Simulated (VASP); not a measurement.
# Li (Im-3m) in VASP: a series of runs

Runs on Li. Level: r2SCAN. Tasks: single point.

All numbers are computed with VASP 6.6.1; they aren't measurements. Logs are shortened: lines on timing, memory, paths and dates and some standing lists are left out, and cuts for length are marked.

### 1 The structure

Symmetry: Im-3m, No. 229, cubic system. The conventional cell has a = 3.476 Å, b = 3.476 Å, c = 3.476 Å, α = 90.00°, β = 90.00°, γ = 90.00°. Around Li (site symmetry m-3m) lie 8 Li at 3.01 Å.

### 2 Single point, r2SCAN

The input, POSCAR:

```
Li
1.0
   -1.7379403969      1.7379403969      1.7379403969
    1.7379403969     -1.7379403969      1.7379403969
    1.7379403969      1.7379403969     -1.7379403969
Li
1
Direct
    0.0000000000      0.0000000000      0.0000000000
```

The input, INCAR.step1:

```
SYSTEM = Li
ALGO = Normal ; EDIFF = 1E-4
ENCUT = 520 ; GGA = PE
ISMEAR = 0 ; LASPH = .TRUE.
LCHARG = .FALSE. ; LREAL = .FALSE.
LWAVE = .TRUE. ; NBANDS = 8
NELM = 100 ; PREC = Accurate
SIGMA = 0.2
```

The input, INCAR.step2:

```
SYSTEM = Li
ALGO = Normal ; EDIFF = 1E-6
ENCUT = 520 ; ISIF = 2
ISMEAR = 0 ; ISTART = 1
LASPH = .TRUE. ; LCHARG = .FALSE.
LMIXTAU = .TRUE. ; LREAL = .FALSE.
LWAVE = .FALSE. ; METAGGA = R2SCAN
NBANDS = 8 ; NELM = 100
PREC = Accurate ; SIGMA = 0.2
```

The input, KPOINTS:

```
k-points
0
G
  13 13 13
  0 0 0
```

Potentials or basis: VASP PAW PBE potentials, release 64 (Li_sv).

Launch:

```
> cat potpaw_PBE.64/Li_sv/POTCAR > POTCAR
> cp INCAR.step1 INCAR
> mpirun -np 1 vasp_std > vasp.out
> cp INCAR.step2 INCAR
> mpirun -np 1 vasp_std > vasp.out
```

OUTCAR:

```text
SYSTEM = Li
   EDIFF = 1E-6
   ENCUT = 520
   ISIF = 2
   ISMEAR = 0
   ISTART = 1
   LASPH = .TRUE.
   LREAL = .FALSE.
   METAGGA = R2SCAN
   NELM = 100
   PREC = Accurate

 ion  position               nearest neighbor table
   1  0.000  0.000  0.000-

  LATTYP: Found a body centered cubic cell.
 ALAT       =     3.4758807938

  Lattice vectors:

 A1 = (  -1.7379403969,   1.7379403969,   1.7379403969)
 A2 = (   1.7379403969,  -1.7379403969,   1.7379403969)
 A3 = (   1.7379403969,   1.7379403969,  -1.7379403969)

Analysis of symmetry for initial positions (statically):
=====================================================================
 Subroutine PRICEL returns:
 Original cell was already a primitive cell.

 Routine SETGRP: Setting up the symmetry group for a
 body centered cubic supercell.

 Subroutine GETGRP returns: Found 48 space group operations
 (whereof 48 operations were pure point group operations)
 out of a pool of 48 trial point group operations.

The static configuration has the point symmetry O_h .

Analysis of symmetry for dynamics (positions and initial velocities):
=====================================================================
 Subroutine PRICEL returns:
 Original cell was already a primitive cell.

 Routine SETGRP: Setting up the symmetry group for a
 body centered cubic supercell.

 Subroutine GETGRP returns: Found 48 space group operations
 (whereof 48 operations were pure point group operations)
 out of a pool of 48 trial point group operations.

The dynamic configuration has the point symmetry O_h .

 Subroutine INISYM returns: Found 48 space group operations
 (whereof 48 operations are pure point group operations),
 and found     1 'primitive' translations

----------------------------------------------------------------------------------------

                                     Primitive cell

  volume of cell :      20.9974

  direct lattice vectors                    reciprocal lattice vectors
    -1.737940397  1.737940397  1.737940397     0.000000000  0.287696863  0.287696863
     1.737940397 -1.737940397  1.737940397     0.287696863  0.000000000  0.287696863
     1.737940397  1.737940397 -1.737940397     0.287696863  0.287696863  0.000000000

  length of vectors
     3.010201068  3.010201068  3.010201068     0.406864805  0.406864805  0.406864805

[... 79 lines left out ...]
   LREAL  =      F    real-space projection
   EDIFFG = 0.1E-04   stopping-criterion for IOM
   NSW    =      0    number of steps for IOM
   IBRION =     -1    ionic relax: 0-MD 1-quasi-New 2-CG
   NFREE  =      0    steps in history (QN), initial steepest desc. (CG)
   ISIF   =      2    stress and relaxation
   ISYM   =      2    0-nonsym 1-usesym 2-fastsym
   POTIM  = 0.5000    time-step for ionic-motion
   TEBEG  =    0.0;   TEEND  =   0.0 temperature during run
   PSTRESS=    0.0 pullay stress
   NELECT =       3.0000    total number of electrons
   NUPDOWN=      -1.0000    fix difference up-down
   EMIN   =  10.00;   EMAX   =-10.00  energy-range for DOS
   EFERMI =   0.00;   METHOD = LEGACY
   ISMEAR =     0;   SIGMA  =   0.20  broadening in eV -4-tet -1-fermi 0-gaus
   EFERMI_NEDOS =   21; number of points for ismear=-14 and -15
   IALGO  =     38    algorithm
   IMIX   =      4    mixing-type and parameters
     AMIX     =   0.40;   BMIX     =  1.00
     AMIX_MAG =   1.60;   BMIX_MAG =  1.00
  volume/ion in A,a.u.               =      21.00       141.70
  Fermi-wavevector in a.u.,A,eV,Ry     =   0.855842  1.617307  9.965804  0.732466
  Thomas-Fermi vector in A             =   1.972653
   LORBIT       =      0    0 simple, 1 ext, 2 COOP (PROOUT), +10 PAW based schemes
   METAGGA = R2SCAN    functional components
   LHFCALC =     F    Hartree Fock is set to
   AEXX    =    0.0000 exact exchange contribution
   IVDW    =     0    specifies the selected vdW correction
   LEPSILON=     F    determine dielectric tensor
   LRPA    =     F    only Hartree local field effects (RPA)
 non-spin polarized calculation
 Gauss-broadening in eV      SIGMA  =   0.20
  energy-cutoff  :      520.00
  volume of cell :       21.00
 maximum number of plane-waves:       577
   NGX = 11   NGY = 11   NGZ = 11

 number of electron       2.9999991 magnetization

 Free energy of the ion-electron system (eV)
  ---------------------------------------------------
  ext. energy  EPLUGINS =         0.00000000
  ---------------------------------------------------
  free energy    TOTEN  =        -2.38664838 eV

  energy without entropy =       -2.37814367  energy(sigma->0) =       -2.38239602

 E-fermi :   0.5961     XC(G=0):  -7.3564

 val. band max:        0.5727736410   @ k =  -0.3846   0.4615   0.0769
 cond. band min:       0.6338411883   @ k =   0.4615   0.0000   0.0000
 fundamental gap:      0.0610675473
 Fermi energy:         0.5961231692

 k-point     1 :       0.0000    0.0000    0.0000
  band No.  band energies     occupation
      1     -47.6157      2.00000
      2      -3.2665      2.00000
      3      16.4799      0.00000
      4      16.4815      0.00000
      5      16.4815      0.00000
      6      20.6329      0.00000
      7      20.6332      0.00000
      8      20.6332      0.00000
[... 243 lines left out ...]
 k-point    24 :       0.2308    0.0769    0.0769
  band No.  band energies     occupation
      1     -47.6028      2.00000
      2      -1.1106      2.00000
      3       8.0081      0.00000
      4      11.1556      0.00000
      5      11.8718      0.00000
      6      18.8676      0.00000
      7      19.6015      0.00000
      8      22.6103      0.00000

 [... further k-points ...]

------------------------ aborting loop because EDIFF is reached ----------------------------------------

  FORCE on cell =-STRESS in cart. coord.  units (eV):
  Direction    XX          YY          ZZ          XY          YZ          ZX
  --------------------------------------------------------------------------------------
  -------------------------------------------------------------------------------------
  Total       -0.0249918     -0.0249918     -0.0249918      0.0000000      0.0000000     -0.0000000
  in kB       -1.9069656     -1.9069656     -1.9069656      0.0000000      0.0000000     -0.0000000
  external PRESSURE =      -1.9069656 kB  Pullay stress =       0.0000000 kB

 VOLUME and BASIS-vectors are now :
 -----------------------------------------------------------------------------
  energy-cutoff  :      520.00
  volume of cell :       21.00
      direct lattice vectors                 reciprocal lattice vectors
    -1.737940397  1.737940397  1.737940397     0.000000000  0.287696863  0.287696863
     1.737940397 -1.737940397  1.737940397     0.287696863  0.000000000  0.287696863
     1.737940397  1.737940397 -1.737940397     0.287696863  0.287696863  0.000000000

 POSITION                                       TOTAL-FORCE (eV/Angst)
 -----------------------------------------------------------------------------------
      0.00000      0.00000      0.00000         0.000000      0.000000      0.000000
 -----------------------------------------------------------------------------------
    total drift:                                0.000000      0.000000     -0.000000

  FREE ENERGIE OF THE ION-ELECTRON SYSTEM (eV)
  ---------------------------------------------------
  free  energy   TOTEN  =        -2.3866483772 eV

  energy  without entropy=       -2.3781436722  energy(sigma->0) =       -2.38239602
```

It took 21 s on 1 thread of Intel Xeon 6975P-C (Granite Rapids), shared host; peak memory 0.13 GiB.

What came out:

| Quantity | Value |
| --- | --- |
| Free energy | -2.3866 eV |
| Band gap on the k mesh | none (metal or under the smearing width) |

Caveat: the cutoff is under 1.25 times the usual one of these potentials, so pressure, stress and relaxed cells hold a basis-set (Pulay) error; the PAW data sets were made with another functional, which shifts forces and pressure a little.

### 3 Single point, r2SCAN

POSCAR is that of step 2.

The input, INCAR.step1:

```
ALGO = Normal ; EDIFF = 1E-4
ENCUT = 520 ; GGA = PE
ISMEAR = 0 ; LASPH = T
LCHARG = F ; LREAL = F
LWAVE = T ; NBANDS = 8
NELM = 80 ; PREC = Accurate
SIGMA = 0.3
```

The input, INCAR.step2:

```
ALGO = Normal ; EDIFF = 1E-6
ENCUT = 520 ; ISIF = 2
ISMEAR = 0 ; ISTART = 1
LASPH = T ; LCHARG = T
LELF = T ; LMIXTAU = T
LREAL = F ; LVHAR = T
LWAVE = F ; METAGGA = R2SCAN
NBANDS = 8 ; NELM = 80
PREC = Accurate ; SIGMA = 0.3
```

The input, KPOINTS:

```
k-points
0
Gamma
  13 13 13
```

Potentials or basis: VASP PAW PBE potentials, release 64 (Li_sv).

Launch:

```
> cat potpaw_PBE.64/Li_sv/POTCAR > POTCAR
> cp INCAR.step1 INCAR
> mpirun -np 1 vasp_std > vasp.out
> cp INCAR.step2 INCAR
> mpirun -np 1 vasp_std > vasp.out
```

Wall time 21 s (1 thread of Intel Xeon 6975P-C (Granite Rapids), shared host); peak memory 0.13 GiB.

Results (log left out):

```
Free energy            : -2.3921 eV
Band gap on the k mesh : none (metal or under the smearing width)
```

Levels at points of the mesh, in eV from the Fermi level:
| k point | band 1 | band 2 | band 3 | band 4 |
| --- | --- | --- | --- | --- |
| (0.00, 0.00, 0.00) | -48.20 | -3.84 | 15.91 | 15.91 |

Caveat: the cutoff is under 1.25 times the usual one of these potentials, so pressure, stress and relaxed cells hold a basis-set (Pulay) error; the PAW data sets were made with another functional, which shifts forces and pressure a little.

### 4 Single point, r2SCAN

POSCAR is that of step 3.

The input, INCAR.step1:

```
SYSTEM = Li
PREC = Accurate
ENCUT = 520
ISMEAR = 0
SIGMA = 0.6
LREAL = .False.
LASPH = .True.
NELM = 60
NBANDS = 8
GGA = PE
ALGO = Normal
EDIFF = 1E-4
LWAVE = .True.
LCHARG = .False.
```

The input, INCAR.step2:

```
SYSTEM = Li
PREC = Accurate
ENCUT = 520
EDIFF = 1E-6
ISMEAR = 0
SIGMA = 0.6
LREAL = .False.
LASPH = .True.
NELM = 60
ALGO = Normal
ISIF = 2
LWAVE = .False.
LCHARG = .False.
METAGGA = R2SCAN
LMIXTAU = .True.
NBANDS = 8
ISTART = 1
```

The input, KPOINTS:

```
Automatic mesh
0
Gamma
  13 13 13
  0 0 0
```

Launch:

```
> cat potpaw_PBE.64/Li_sv/POTCAR > POTCAR
> cp INCAR.step1 INCAR
> mpirun -np 1 vasp_std > vasp.out
> cp INCAR.step2 INCAR
> mpirun -np 1 vasp_std > vasp.out
```

Wall time 26 s (1 thread of Intel Xeon 6975P-C (Granite Rapids), shared host); peak memory 0.13 GiB.

The run converged. Its results:

```
Free energy            : -2.4221 eV
Band gap on the k mesh : none (metal or under the smearing width)
```

Levels at points of the mesh, in eV from the Fermi level:
| k point | band 1 | band 2 | band 3 | band 4 | band 5 | band 6 |
| --- | --- | --- | --- | --- | --- | --- |
| (0.00, 0.00, 0.00) | -48.17 | -3.79 | 15.96 | 15.97 | 15.97 | 20.10 |

Caveat: the cutoff is under 1.25 times the usual one of these potentials, so pressure, stress and relaxed cells hold a basis-set (Pulay) error; the PAW data sets were made with another functional, which shifts forces and pressure a little.

### 5 Summary

| smearing | gap on the mesh (eV) |
| --- | --- |
| gaussian 0.2 eV | none |
| gaussian 0.3 eV | none |
| gaussian 0.6 eV | none |

Alike in all rows: task single point; level r2SCAN; potentials or basis VASP PAW PBE potentials, release 64 (Li_sv); no spin polarisation; cell as given; k mesh 13 × 13 × 13; cutoff (eV) 520.

Every run on the cell as given and a fine mesh finds a metal.

Caveats: the cutoff is under 1.25 times the usual one of these potentials, so pressure, stress and relaxed cells hold a basis-set (Pulay) error; the PAW data sets were made with another functional, which shifts forces and pressure a little.

Total energies depend on the potentials used, so only differences within one code and one set of settings carry meaning.
